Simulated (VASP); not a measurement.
# LuSc3 (Pm-3m) in VASP: single point with PBEsol

Aim: the single point of LuSc3 with PBEsol.

All numbers are computed with VASP 6.6.1; they aren't measurements. Logs are shortened: lines on timing, memory, paths and dates and some standing lists are left out, and cuts for length are marked.

## Step 1: The cell of the first run

The structure is cubic, space group Pm-3m (No. 221). Conventional cell: a = 4.607 Å, b = 4.607 Å, c = 4.607 Å, α = 90.00°, β = 90.00°, γ = 90.00°. Sc (site symmetry 4/mmm) has 8 Sc at 3.26 Å and 4 Lu at 3.26 Å within 4.3 Å. Lu (site symmetry m-3m) has 12 Sc at 3.26 Å within 4.3 Å.

## Step 2: Single point, PBEsol

The input, INCAR:

```
ALGO = Normal
EDIFF = 1E-6
ENCUT = 520
GGA = PS
ISIF = 2
ISMEAR = 1
LASPH = True
LCHARG = True
LELF = True
LREAL = False
LVHAR = True
LWAVE = False
NBANDS = 37
NELM = 100
PREC = Accurate
SIGMA = 0.05
```

The input, KPOINTS:

```
k-points
0
Gamma
  6 6 6
```

The input, POSCAR:

```
LuSc3
1.0
    4.6073627731      0.0000000000      0.0000000000
    0.0000000000      4.6073627731      0.0000000000
    0.0000000000      0.0000000000      4.6073627731
Sc Lu
3 1
Direct
    0.0000000000      0.0000000000      0.0000000000
    0.0000000000      0.5000000000      0.5000000000
    0.5000000000      0.0000000000      0.5000000000
    0.5000000000      0.5000000000      0.0000000000
```

Potentials or basis: VASP PAW PBE potentials, release 64 (Sc_sv, Lu).

On the command line:

```
$ cat potpaw_PBE.64/Sc_sv/POTCAR potpaw_PBE.64/Lu/POTCAR > POTCAR
$ mpirun -np 1 vasp_std > vasp.out
```

OUTCAR:

```text
EDIFF = 1E-6
   ENCUT = 520
   GGA = PS
   ISIF = 2
   ISMEAR = 1
   LASPH = True
   LREAL = False
   NELM = 100
   PREC = Accurate

 ion  position               nearest neighbor table
   1  0.000  0.000  0.000-   2 3.26   3 3.26   4 3.26   2 3.26   3 3.26   2 3.26   4 3.26   2 3.26
                             3 3.26   4 3.26   3 3.26   4 3.26
   2  0.000  0.500  0.500-   1 3.26   3 3.26   4 3.26   1 3.26   4 3.26   1 3.26   3 3.26   1 3.26
                             3 3.26   4 3.26   4 3.26   3 3.26
   3  0.500  0.000  0.500-   1 3.26   2 3.26   4 3.26   1 3.26   4 3.26   2 3.26   4 3.26   4 3.26
                             1 3.26   2 3.26   1 3.26   2 3.26
   4  0.500  0.500  0.000-   1 3.26   2 3.26   3 3.26   2 3.26   3 3.26   1 3.26   3 3.26   3 3.26
                             1 3.26   2 3.26   2 3.26   1 3.26

  LATTYP: Found a simple cubic cell.
 ALAT       =     4.6073627731

  Lattice vectors:

 A1 = (   4.6073627731,   0.0000000000,   0.0000000000)
 A2 = (   0.0000000000,   4.6073627731,   0.0000000000)
 A3 = (   0.0000000000,   0.0000000000,   4.6073627731)

Analysis of symmetry for initial positions (statically):
=====================================================================
 Subroutine PRICEL returns:
 Original cell was already a primitive cell.

 Routine SETGRP: Setting up the symmetry group for a
 simple cubic supercell.

 Subroutine GETGRP returns: Found 48 space group operations
 (whereof 16 operations were pure point group operations)
 out of a pool of 48 trial point group operations.

The static configuration has the point symmetry D_4h.
 The point group associated with its full space group is O_h .

Analysis of symmetry for dynamics (positions and initial velocities):
=====================================================================
 Subroutine PRICEL returns:
 Original cell was already a primitive cell.

 Routine SETGRP: Setting up the symmetry group for a
 simple cubic supercell.

 Subroutine GETGRP returns: Found 48 space group operations
 (whereof 16 operations were pure point group operations)
 out of a pool of 48 trial point group operations.

The dynamic configuration has the point symmetry D_4h.
 The point group associated with its full space group is O_h .

 Subroutine INISYM returns: Found 48 space group operations
 (whereof 16 operations are pure point group operations),
 and found     1 'primitive' translations

----------------------------------------------------------------------------------------

                                     Primitive cell

  volume of cell :      97.8041

  direct lattice vectors                    reciprocal lattice vectors
     4.607362773  0.000000000  0.000000000     0.217043903  0.000000000  0.000000000
     0.000000000  4.607362773  0.000000000     0.000000000  0.217043903  0.000000000
     0.000000000  0.000000000  4.607362773     0.000000000  0.000000000  0.217043903

  length of vectors
     4.607362773  4.607362773  4.607362773     0.217043903  0.217043903  0.217043903

  position of ions in fractional coordinates (direct lattice)
     0.000000000  0.000000000  0.000000000
     0.000000000  0.500000000  0.500000000
     0.500000000  0.000000000  0.500000000
     0.500000000  0.500000000  0.000000000

  ion indices of the primitive-cell ions
   primitive index   ion index
                 1           1
                 2           2
                 3           3
                 4           4

----------------------------------------------------------------------------------------

 KPOINTS: k-points

Automatic generation of k-mesh.
 Grid dimensions read from file:
 generate k-points for:    6    6    6

 Generating k-lattice:

  Cartesian coordinates                     Fractional coordinates (reciprocal lattice)
     0.036173984  0.000000000  0.000000000     0.166666667  0.000000000  0.000000000
     0.000000000  0.036173984  0.000000000     0.000000000  0.166666667  0.000000000
     0.000000000  0.000000000  0.036173984     0.000000000  0.000000000  0.166666667

  Length of vectors
     0.036173984  0.036173984  0.036173984

  Shift w.r.t. Gamma in fractional coordinates (k-lattice)
     0.000000000  0.000000000  0.000000000

 Subroutine IBZKPT returns following result:
 ===========================================

 Found     20 irreducible k-points:

 Following reciprocal coordinates:
            Coordinates               Weight
  0.000000  0.000000  0.000000      1.000000
  0.166667  0.000000  0.000000      6.000000
  0.333333  0.000000  0.000000      6.000000
  0.500000  0.000000  0.000000      3.000000
  0.166667  0.166667  0.000000     12.000000
  0.333333  0.166667  0.000000     24.000000
[... 12 lines left out ...]
  0.500000  0.500000  0.333333      6.000000
  0.500000  0.500000  0.500000      1.000000
   k-points           NKPTS =     20   k-points in BZ     NKDIM =     20   number of bands    NBANDS=     37
   number of dos      NEDOS =    301   number of ions     NIONS =      4
   total plane-waves  NPLWV =  46656
   dimension x,y,z NGX =    36 NGY =   36 NGZ =   36
   dimension x,y,z NGXF=    72 NGYF=   72 NGZF=   72
   ions per type =               3   1
   NGX,Y,Z   is equivalent  to a cutoff of  12.99, 12.99, 12.99 a.u.
   NGXF,Y,Z  is equivalent  to a cutoff of  25.98, 25.98, 25.98 a.u.
 SYSTEM =  unknown system
   PREC   = accura    normal or accurate (medium, high low for compatibility)
   ISTART =      0    job   : 0-new  1-cont  2-samecut
   ICHARG =      2    charge: 1-file 2-atom 10-const
   ISPIN  =      1    spin polarized calculation?
   LNONCOLLINEAR =      F non collinear calculations
   LSORBIT =      F    spin-orbit coupling
   LASPH  =      T    aspherical Exc in radial PAW
   ENCUT  =  520.0 eV  38.22 Ry    6.18 a.u.   8.57  8.57  8.57*2*pi/ulx,y,z
   NELM   =    100;   NELMIN=  2; NELMDL= -5     # of ELM steps
   EDIFF  = 0.1E-05   stopping-criterion for ELM
   LREAL  =      F    real-space projection
   EDIFFG = 0.1E-04   stopping-criterion for IOM
   NSW    =      0    number of steps for IOM
   IBRION =     -1    ionic relax: 0-MD 1-quasi-New 2-CG
   NFREE  =      0    steps in history (QN), initial steepest desc. (CG)
   ISIF   =      2    stress and relaxation
   ISYM   =      2    0-nonsym 1-usesym 2-fastsym
   POTIM  = 0.5000    time-step for ionic-motion
   TEBEG  =    0.0;   TEEND  =   0.0 temperature during run
   PSTRESS=    0.0 pullay stress
   NELECT =      58.0000    total number of electrons
   NUPDOWN=      -1.0000    fix difference up-down
   EMIN   =  10.00;   EMAX   =-10.00  energy-range for DOS
   EFERMI =   0.00;   METHOD = LEGACY
   ISMEAR =     1;   SIGMA  =   0.05  broadening in eV -4-tet -1-fermi 0-gaus
   EFERMI_NEDOS =   21; number of points for ismear=-14 and -15
   IALGO  =     38    algorithm
   IMIX   =      4    mixing-type and parameters
     AMIX     =   0.40;   BMIX     =  1.00
     AMIX_MAG =   1.60;   BMIX_MAG =  1.00
  volume/ion in A,a.u.               =      24.45       165.00
  Fermi-wavevector in a.u.,A,eV,Ry     =   1.375409  2.599145 25.738807  1.891749
  Thomas-Fermi vector in A             =   2.500747
   LORBIT       =      0    0 simple, 1 ext, 2 COOP (PROOUT), +10 PAW based schemes
   GGA     = PS    functional components
   LHFCALC =     F    Hartree Fock is set to
   AEXX    =    0.0000 exact exchange contribution
   IVDW    =     0    specifies the selected vdW correction
   LEPSILON=     F    determine dielectric tensor
   LRPA    =     F    only Hartree local field effects (RPA)
 non-spin polarized calculation
 Methfessel and Paxton  Order N= 1 SIGMA  =   0.05
  energy-cutoff  :      520.00
  volume of cell :       97.80
 maximum number of plane-waves:      2666
 NGX is ok and might be reduce to    36
   NGX = 17   NGY = 17   NGZ = 17

 number of electron      58.0000007 magnetization

 Free energy of the ion-electron system (eV)
  ---------------------------------------------------
  ext. energy  EPLUGINS =         0.00000000
  ---------------------------------------------------
  free energy    TOTEN  =       -24.56343190 eV

  energy without entropy =      -24.56368186  energy(sigma->0) =      -24.56351522

 E-fermi :   3.4526     XC(G=0): -10.4355

 val. band max:        3.4216561581   @ k =   0.3333   0.3333   0.1667
 cond. band min:       3.4590034499   @ k =   0.3333   0.3333   0.0000
 fundamental gap:      0.0373472918
 Fermi energy:         3.4525614914

 k-point     1 :       0.0000    0.0000    0.0000
  band No.  band energies     occupation
      1     -52.3656      2.00000
      2     -45.6528      2.00000
      3     -45.5900      2.00000
      4     -45.5900      2.00000
      5     -24.5179      2.00000
      6     -24.5179      2.00000
[... 29 lines left out ...]
     36       5.5994      0.00000
     37       6.6692      0.00000

 k-point     2 :       0.1667    0.0000    0.0000
  band No.  band energies     occupation
      1     -52.3656      2.00000
      2     -45.6491      2.00000
      3     -45.5938      2.00000
      4     -45.5900      2.00000
      5     -24.5046      2.00000
      6     -24.5046      2.00000
[... 29 lines left out ...]
     36       5.3313      0.00000
     37       6.4629      0.00000

 k-point     3 :       0.3333    0.0000    0.0000
  band No.  band energies     occupation
      1     -52.3655      2.00000
      2     -45.6396      2.00000
      3     -45.6033      2.00000
      4     -45.5899      2.00000
      5     -24.4711      2.00000
      6     -24.4711      2.00000
[... 29 lines left out ...]
     36       5.6485      0.00000
     37       5.9177      0.00000
[... 601 lines left out ...]
 k-point    19 :       0.5000    0.5000    0.3333
  band No.  band energies     occupation
      1     -52.3652      2.00000
      2     -45.6107      2.00000
      3     -45.6107      2.00000
      4     -45.6107      2.00000
      5     -24.5602      2.00000
      6     -24.5123      2.00000
[... 29 lines left out ...]
     36       5.0994      0.00000
     37       5.2032      0.00000

 k-point    20 :       0.5000    0.5000    0.5000
  band No.  band energies     occupation
      1     -52.3652      2.00000
      2     -45.6106      2.00000
      3     -45.6106      2.00000
      4     -45.6106      2.00000
      5     -24.5813      2.00000
      6     -24.5213      2.00000
[... 29 lines left out ...]
     36       5.0992      0.00000
     37       5.1156      0.00000

------------------------ aborting loop because EDIFF is reached ----------------------------------------

  FORCE on cell =-STRESS in cart. coord.  units (eV):
  Direction    XX          YY          ZZ          XY          YZ          ZX
  --------------------------------------------------------------------------------------
  -------------------------------------------------------------------------------------
  Total        0.0054963      0.0054963      0.0054963      0.0000000     -0.0000000     -0.0000000
  in kB        0.0900375      0.0900375      0.0900375      0.0000000     -0.0000000     -0.0000000
  external PRESSURE =       0.0900375 kB  Pullay stress =       0.0000000 kB

 VOLUME and BASIS-vectors are now :
 -----------------------------------------------------------------------------
  energy-cutoff  :      520.00
  volume of cell :       97.80
      direct lattice vectors                 reciprocal lattice vectors
     4.607362773  0.000000000  0.000000000     0.217043903  0.000000000  0.000000000
     0.000000000  4.607362773  0.000000000     0.000000000  0.217043903  0.000000000
     0.000000000  0.000000000  4.607362773     0.000000000  0.000000000  0.217043903

 POSITION                                       TOTAL-FORCE (eV/Angst)
 -----------------------------------------------------------------------------------
      0.00000      0.00000      0.00000         0.000000      0.000000      0.000000
      0.00000      2.30368      2.30368         0.000000      0.000000      0.000000
      2.30368      0.00000      2.30368         0.000000      0.000000      0.000000
      2.30368      2.30368      0.00000         0.000000      0.000000      0.000000
 -----------------------------------------------------------------------------------
    total drift:                                0.000000      0.000000      0.000000

  FREE ENERGIE OF THE ION-ELECTRON SYSTEM (eV)
  ---------------------------------------------------
  free  energy   TOTEN  =       -24.5634318990 eV

  energy  without entropy=      -24.5636818551  energy(sigma->0) =      -24.56351522
```

Wall time 33 s (1 thread of Intel Xeon 6975P-C (Granite Rapids), shared host); peak memory 0.24 GiB.

Results:

```yaml
Free_energy: -24.5634 eV
Pressure: 0.0 GPa
Band_gap_on_the_k_mesh: zero (bands 29 and 30 overlap by 1.21 eV)
```

Caveat: the PAW data sets were made with another functional, which shifts forces and pressure a little; spin-orbit coupling is left out, which moves the levels of the heavy elements.
